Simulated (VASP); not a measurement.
All values below come from PBE GGA with D4 dispersion, VASP's PBE PAW potentials (set 64) (plane waves; VASP).

VASP ran on this input.

### POSCAR
```
Sn
1
    0.0000000000     3.2806401763     3.2806401763
    3.2806401763     0.0000000000     3.2806401763
    3.2806401763     3.2806401763     0.0000000000
Sn
2
Direct
  0.0000000000   0.0000000000   0.0000000000
  0.2500000000   0.2500000000   0.2500000000
```

KPOINTS:
```
Automatic mesh
0
Gamma
10 10 10
0 0 0
```

### INCAR
```
! general
SYSTEM  = Sn
PREC    = Accurate
ENCUT   = 520   ! plane-wave cut-off (eV)
LREAL   = .FALSE.
LASPH   = .TRUE.   ! aspherical one-centre terms

! electronic loop
EDIFF   = 1E-7   ! SCF stop (eV)
NELM    = 100
ALGO    = Normal   ! blocked Davidson
LMAXMIX = 4   ! l cut-off of mixed one-centre charges

! smearing
ISMEAR  = 1   ! Methfessel-Paxton
SIGMA   = 0.1   ! width (eV)

! functional
GGA     = PE   ! PBE
IVDW    = 13

! ions
ISIF    = 2   ! forces and stress, cell fixed

! output
LWAVE   = .FALSE.
LCHARG  = .FALSE.
```

POTCAR, in this order: Sn_d (PBE.64 set). Program: vasp_std.

Unless said otherwise, spin-orbit coupling is left out, though it shifts the bands of the heavy elements here.

Question: Predict the energy per atom (σ→0), dispersion energy (per two-atom cell), band gap (on the k-mesh).

Answer: 
| Property | Result |
|---|---|
| energy per atom (σ→0) | -4.164 eV/atom |
| dispersion energy (per two-atom cell) | -63.1 kJ/mol |
| band gap (on the k-mesh) | none (metal, semimetal or under 0.01 eV) |

File OSZICAR:
```
...
DAV:   7    -0.767271675510E+01    0.18043E-01   -0.48189E-02  1800   0.251E+00    0.167E-01
DAV:   8    -0.767443232266E+01   -0.17156E-02   -0.52292E-03  1818   0.933E-01    0.592E-02
DAV:   9    -0.767486925652E+01   -0.43693E-03   -0.64820E-04  2076   0.167E-01    0.173E-02
DAV:  10    -0.767487921767E+01   -0.99612E-05   -0.33389E-05  1996   0.574E-02    0.567E-03
DAV:  11    -0.767488354520E+01   -0.43275E-05   -0.84330E-06  1778   0.183E-02    0.186E-03
DAV:  12    -0.767488377338E+01   -0.22818E-06   -0.18692E-07  1456   0.359E-03    0.581E-04
DAV:  13    -0.767488374921E+01    0.24171E-07   -0.48428E-08  1314   0.173E-03
   1 F= -.83290011E+01 E0= -.83288982E+01  d E =-.308524E-03
```

The compound is Sn in the diamond structure, grey tin, stable below 13 °C. It was relaxed first.
